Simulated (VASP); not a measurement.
All values below come from PBE GGA, VASP's PBE PAW potentials (set 64) (plane waves; VASP 6.6.1).

The input files of a VASP run:

INCAR:
```
SYSTEM = HfB2
PREC = Accurate; ENCUT = 400; LREAL = .False.
LASPH = .True.
EDIFF = 1E-6; NELM = 100; ALGO = Normal
LMAXMIX = 6
ISMEAR = -1; SIGMA = 0.1
GGA = PE
ISIF = 2
LWAVE = .False.; LCHARG = .False.
```

POSCAR:
```
HfB2
1
    3.1796700000     0.0000000000     0.0000000000
   -1.5898350000     2.7536750000     0.0000000000
    0.0000000000     0.0000000000     3.5313980000
Hf B
1 2
Direct
  0.0000000000   0.0000000000   0.0000000000
  0.3333330000   0.6666670000   0.5000000000
  0.6666670000   0.3333330000   0.5000000000
```

**KPOINTS**
```
Automatic mesh
0
Gamma
2 2 2
0 0 0
```

POTCAR, in this order: Hf_pv B (PBE.64 set). Program: vasp_std.

The resulting files:

### OUTCAR
```
 ion  position               nearest neighbor table
   1  0.000  0.000  0.000-   2 2.55   3 2.55   2 2.55   3 2.55   3 2.55   3 2.55   2 2.55   2 2.55
                             3 2.55   3 2.55   2 2.55   2 2.55
   2  0.333  0.667  0.500-   3 1.84   3 1.84   3 1.84   1 2.55   1 2.55   1 2.55   1 2.55   1 2.55
                             1 2.55
   3  0.667  0.333  0.500-   2 1.84   2 1.84   2 1.84   1 2.55   1 2.55   1 2.55   1 2.55   1 2.55
                             1 2.55
  LATTYP: Found a hexagonal cell.
 ALAT       =     3.1796700000
 C/A-ratio  =     1.1106177685
 Subroutine PRICEL returns:
 Original cell was already a primitive cell.
 Subroutine GETGRP returns: Found 24 space group operations
The static configuration has the point symmetry D_6h.
The dynamic configuration has the point symmetry D_6h.
 Subroutine INISYM returns: Found 24 space group operations
 Subroutine IBZKPT returns following result:
 Found      4 irreducible k-points:

 Following reciprocal coordinates:
            Coordinates               Weight
  0.000000  0.000000  0.000000      1.000000
  0.500000 -0.000000  0.000000      3.000000
  0.000000  0.000000  0.500000      1.000000
  0.500000 -0.000000  0.500000      3.000000
...
```

File OSZICAR:
```
       N       E                     dE             d eps       ncg     rms          rms(c)
DAV:   1     0.193515925313E+02    0.19352E+02   -0.72703E+03    96   0.102E+03
DAV:   2    -0.274653013972E+02   -0.46817E+02   -0.45134E+02   104   0.220E+02
DAV:   3    -0.286396887328E+02   -0.11744E+01   -0.11472E+01   136   0.266E+01
DAV:   4    -0.286478128519E+02   -0.81241E-02   -0.81100E-02   112   0.247E+00
DAV:   5    -0.286479285889E+02   -0.11574E-03   -0.11571E-03   124   0.222E-01    0.463E+01
DAV:   6    -0.260046438762E+02    0.26433E+01   -0.53156E+00   112   0.150E+01    0.364E+01
DAV:   7    -0.259909385328E+02    0.13705E-01   -0.41304E+00   108   0.112E+01    0.151E+01
DAV:   8    -0.259407004112E+02    0.50238E-01   -0.18153E+00    96   0.816E+00    0.337E+00
DAV:   9    -0.258564439098E+02    0.84257E-01   -0.33810E-01   108   0.352E+00    0.680E-01
DAV:  10    -0.258570987605E+02   -0.65485E-03   -0.88257E-03   120   0.755E-01    0.489E-01
DAV:  11    -0.258558997694E+02    0.11990E-02   -0.61612E-03   120   0.468E-01    0.895E-02
DAV:  12    -0.258558450693E+02    0.54700E-04   -0.35371E-04   120   0.148E-01    0.212E-01
DAV:  13    -0.258558392558E+02    0.58136E-05   -0.33549E-05   120   0.460E-02    0.722E-02
DAV:  14    -0.258558385705E+02    0.68531E-06   -0.15530E-06   104   0.114E-02
   1 F= -.25855839E+02 E0= -.25835231E+02  d E =-.412153E-01
```

### OUTCAR
```
------------------------ aborting loop because EDIFF is reached ----------------------------------------
  FORCE on cell =-STRESS in cart. coord.  units (eV):
  Direction    XX          YY          ZZ          XY          YZ          ZX
  --------------------------------------------------------------------------------------
  Total       -0.8245690     -0.8245690     -3.2465518      0.0000000      0.0000000     -0.0000000
  in kB      -42.7263884    -42.7263886   -168.2253805      0.0000000      0.0000000     -0.0000000
  external PRESSURE =     -84.5593858 kB  Pullay stress =       0.0000000 kB
  volume of cell :       30.92
      direct lattice vectors                 reciprocal lattice vectors
     3.179670000  0.000000000  0.000000000     0.314498045  0.181575531  0.000000000
    -1.589835000  2.753675000  0.000000000     0.000000000  0.363151062  0.000000000
     0.000000000  0.000000000  3.531398000     0.000000000  0.000000000  0.283173972
 POSITION                                       TOTAL-FORCE (eV/Angst)
 -----------------------------------------------------------------------------------
      0.00000      0.00000      0.00000        -0.000000      0.000000     -0.000000
     -0.00000      1.83578      1.76570        -0.000000      0.000000     -0.000000
      1.58984      0.91789      1.76570         0.000000     -0.000000      0.000000
 -----------------------------------------------------------------------------------
    total drift:                                0.000000      0.000000      0.000000
  FREE ENERGIE OF THE ION-ELECTRON SYSTEM (eV)
  ---------------------------------------------------
  free  energy   TOTEN  =       -25.8558385705 eV

  energy  without entropy=      -25.8146232501  energy(sigma->0) =      -25.83523091
```
(Selected blocks of OUTCAR.)

File OUTCAR:
```
 val. band max:        6.5141746427   @ k =   0.0000   0.0000   0.5000

 cond. band min:       7.7388982595   @ k =   0.0000   0.0000   0.5000


 Fermi energy:         7.7271282337

 k-point     1 :       0.0000    0.0000    0.0000
  band No.  band energies     occupation
      1     -23.5846      2.00000
      2     -23.2562      2.00000
      3     -23.2561      2.00000
      4      -5.9873      2.00000
      5       4.2954      2.00000
      6       4.6500      2.00000
      7       4.6821      2.00000
      8       4.6822      2.00000
      9      11.0513      0.00000
     10      11.0514      0.00000
     11      11.7439      0.00000
     12      11.8246      0.00000

 k-point     2 :       0.5000   -0.0000    0.0000
  band No.  band energies     occupation
      1     -23.9139      2.00000
      2     -23.4722      2.00000
      3     -23.4095      2.00000
      4      -2.0281      2.00000
      5      -1.4352      2.00000
      6       3.3704      2.00000
      7       4.2838      2.00000
      8       4.5317      2.00000
      9       9.4839      0.00000
     10       9.8444      0.00000
     11      12.5932      0.00000
     12      12.6213      0.00000

 k-point     3 :       0.0000    0.0000    0.5000
  band No.  band energies     occupation
      1     -23.8044      2.00000
      2     -23.2400      2.00000
      3     -23.2400      2.00000
      4      -3.6840      2.00000
      5      -0.9389      2.00000
      6       6.5141      1.99999
      7       6.5142      1.99999
      8       7.7389      0.94122
      9       7.7389      0.94101
     10       8.0766      0.05890
     11       8.0767      0.05890
     12       9.3672      0.00000

 k-point     4 :       0.5000   -0.0000    0.5000
  band No.  band energies     occupation
      1     -23.8797      2.00000
      2     -23.6599      2.00000
      3     -23.3874      2.00000
      4      -2.5818      2.00000
      5       0.1792      2.00000
      6       2.6487      2.00000
...
```

At this cut-off the stress carries a Pulay error, which pulls relaxed volumes low.  Unless said otherwise, spin-orbit coupling is left out, though it shifts the bands of the heavy elements here.

The structure comes from a computed database's HfB2 entry, with the cell scaled, so the pressure isn't that of the equilibrium cell; how it stands against other phases isn't given here. The cell was not relaxed at this level. The k-mesh is coarse (spacing up to 1.14 per Å, 2π included), too coarse for a metal, so the energy, stress and Fermi energy aren't converged in it. HfB2 is a metal: the "val. band max" and "cond. band min" lines don't mark a real gap, as the partly filled bands at the Fermi energy show. The run is one of a series of settings (KPOINTS 2×2×2 Γ-centred mesh against the base run), some of them coarse on purpose.
